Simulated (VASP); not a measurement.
## VASP 6.6.1 run: BaBr2

INCAR

```
EDIFF = 1E-7
LWAVE = .FALSE.
ISMEAR = -1
ISYM = 0
METAGGA = RTPSS
IBRION = -1
LASPH = .TRUE.
NSW = 0
SIGMA = 0.02
NELM = 120
LCHARG = .FALSE.
LREAL = .FALSE.
ISIF = 2
ENCUT = 520
NBANDS = 19
PREC = Accurate
```

KPOINTS

```
KPOINTS created by Atomic Simulation Environment
0
Gamma
4 4 4
0 0 0
```

POSCAR

```
Ba Br
 1.0000000000000000
     2.3368638466051839    1.3491889708174432    6.4408168103833336
    -2.3368638466051839    1.3491889708174432    6.4408168103833336
     0.0000000000000000   -2.6983779418735780    6.4408168103333336
 Ba  Br
   1   2
Cartesian
 -0.0000000000000000 -0.0000000000001203  0.0097401786341342
 -0.0000000000000000 -0.0000000001018534  8.2451697506125541
  0.0000000000000000 -0.0000000000571543  4.6267236921307280
```

The recommended PBE PAW datasets give the neutral cell 24 valence electrons.

Command

```
mpirun -np 1 vasp_std
```

OSZICAR

```
N       E                     dE             d eps       ncg     rms          rms(c)
DAV:   1     0.197119532110E+03    0.19712E+03   -0.10072E+04  1368   0.108E+03
DAV:   2     0.384406408751E+02   -0.15868E+03   -0.15334E+03  1869   0.226E+02
DAV:   3     0.254992388915E+02   -0.12941E+02   -0.12894E+02  1704   0.691E+01
DAV:   4     0.252196050932E+02   -0.27963E+00   -0.27942E+00  2254   0.104E+01
DAV:   5     0.252180111684E+02   -0.15939E-02   -0.15938E-02  1750   0.661E-01    0.526E+00
DAV:   6     0.266942030238E+02    0.14762E+01   -0.58080E+00  1746   0.233E+01    0.211E+00
DAV:   7     0.267589708801E+02    0.64768E-01   -0.39581E-01  1870   0.344E+00    0.133E+00
DAV:   8     0.267205953806E+02   -0.38375E-01   -0.11805E-01  1823   0.178E+00    0.629E-01
DAV:   9     0.267090169648E+02   -0.11578E-01   -0.13587E-02  1485   0.651E-01    0.253E-01
DAV:  10     0.266986135364E+02   -0.10403E-01   -0.12483E-02  1428   0.666E-01    0.863E-02
DAV:  11     0.266975507374E+02   -0.10628E-02   -0.84182E-04  1720   0.164E-01    0.471E-02
DAV:  12     0.266964846797E+02   -0.10661E-02   -0.21988E-03  1395   0.258E-01    0.212E-02
DAV:  13     0.266964344713E+02   -0.50208E-04   -0.13706E-04  1744   0.636E-02    0.136E-02
DAV:  14     0.266964175195E+02   -0.16952E-04   -0.21879E-05  1476   0.288E-02    0.552E-03
DAV:  15     0.266964112188E+02   -0.63007E-05   -0.15464E-05  1524   0.230E-02    0.263E-03
DAV:  16     0.266964113456E+02    0.12681E-06   -0.16938E-06  1537   0.757E-03    0.156E-03
DAV:  17     0.266964114618E+02    0.11617E-06   -0.23981E-07  1695   0.258E-03    0.752E-04
DAV:  18     0.266964114472E+02   -0.14568E-07   -0.16394E-08  1271   0.813E-04
   1 F= 0.26696411E+02 E0= 0.26696411E+02  d E =-.145179E-10
```

From OUTCAR

```
k-points           NKPTS =     36   k-points in BZ     NKDIM =     36   number of bands    NBANDS=     19

   NELECT =      24.0000    total number of electrons

   dimension x,y,z NGX =    54 NGY =   54 NGZ =   54
   dimension x,y,z NGXF=   108 NGYF=  108 NGZF=  108

  energy-cutoff  :      520.00
  volume of cell :      121.84
      direct lattice vectors                 reciprocal lattice vectors
     2.336863847  1.349188971  6.440816810     0.213961973  0.123531003  0.051753270
    -2.336863847  1.349188971  6.440816810    -0.213961973  0.123531003  0.051753270
     0.000000000 -2.698377942  6.440816810     0.000000000 -0.247062006  0.051753270

 k-points in reciprocal lattice and weights: KPOINTS created by Atomic Simulation Env
   0.00000000  0.00000000  0.00000000       0.016
   0.25000000  0.00000000  0.00000000       0.031
   0.00000000  0.25000000  0.00000000       0.031
   0.00000000  0.00000000  0.25000000       0.031
   0.50000000  0.00000000  0.00000000       0.016
   0.00000000  0.50000000  0.00000000       0.016
   0.00000000  0.00000000  0.50000000       0.016
   0.25000000  0.25000000  0.00000000       0.031
   ...

 E-fermi :  -0.0308

 k-point     1 :       0.0000    0.0000    0.0000
  band No.  band energies     occupation
      1     -27.1932      2.00000
      2     -13.9419      2.00000
      3     -13.9178      2.00000
      4     -12.2269      2.00000
      5     -12.2269      2.00000
      6     -11.7747      2.00000
      7      -2.9844      2.00000
      8      -1.7059      2.00000
      9      -1.7059      2.00000
     10      -1.6851      2.00000
     11      -1.6851      2.00000
     12      -0.4438      2.00000
     13       3.4714      0.00000
     14       4.8345      0.00000
     15       4.9518      0.00000
     16       4.9518      0.00000
     17       5.3669      0.00000
     18       5.3669      0.00000
     19       6.8822      0.00000

 k-point     2 :       0.2500    0.0000    0.0000
  band No.  band energies     occupation
      1     -27.1826      2.00000
      2     -14.0765      2.00000
      3     -13.8027      2.00000
      4     -12.2647      2.00000
      5     -12.1085      2.00000
      6     -11.9731      2.00000
      7      -2.7554      2.00000
      8      -2.1493      2.00000
      9      -1.8897      2.00000
     10      -1.6585      2.00000
     11      -1.5288      2.00000
     12      -0.6622      2.00000
     13       3.6869      0.00000
     14       4.9829      0.00000
     15       5.2784      0.00000
     16       5.4368      0.00000
     17       5.7155      0.00000
     18       5.9392      0.00000
     19       8.1417      0.00000

 k-point     3 :       0.0000    0.2500    0.0000
  band No.  band energies     occupation
      1     -27.1826      2.00000
      2     -14.0765      2.00000
      3     -13.8027      2.00000
      4     -12.2647      2.00000
      5     -12.1085      2.00000
      6     -11.9731      2.00000
      7      -2.7554      2.00000
      8      -2.1493      2.00000
      9      -1.8897      2.00000
     10      -1.6585      2.00000
     11      -1.5288      2.00000
     12      -0.6622      2.00000
     13       3.6869      0.00000
     14       4.9829      0.00000
     15       5.2784      0.00000
     16       5.4368      0.00000
     17       5.7155      0.00000
     18       5.9392      0.00000
     19       8.1417      0.00000

 ...

  Total        0.5934777      0.5934774      0.6636353     -0.0000003      0.0000001      0.0000001
  in kB        7.8039875      7.8039847      8.7265312     -0.0000034      0.0000015      0.0000013
  external PRESSURE =       8.1115012 kB  Pullay stress =       0.0000000 kB

 POSITION                                       TOTAL-FORCE (eV/Angst)
 -----------------------------------------------------------------------------------
      0.00000     -0.00000      0.00974        -0.000000      0.000000     -0.008294
      0.00000     -0.00000      8.24517        -0.000000     -0.000000     -0.011311
      0.00000     -0.00000      4.62672         0.000000      0.000000      0.019605
 -----------------------------------------------------------------------------------
    total drift:                                0.000000     -0.000000      0.000268

  FREE ENERGIE OF THE ION-ELECTRON SYSTEM (eV)
  ---------------------------------------------------
  free  energy   TOTEN  =        26.6964114472 eV

  energy  without entropy=       26.6964114472  energy(sigma->0) =       26.69641145
```

It converged. Results: gap between bands v and c on the k mesh 3.85 eV; least direct gap on the k mesh 3.92 eV; pressure 0.8 GPa; largest force 0.02 eV/Å. Band v is the last that the valence electrons fill when counted band by band, and c is the next.

On sound settings PBE gives a gap of 3.56 eV on its mesh and a pressure of 1.0 GPa for the intended cell.

The run took about 7.6 min on one core of a shared host (Intel Xeon 6975P-C) and held 0.44 GiB at most.
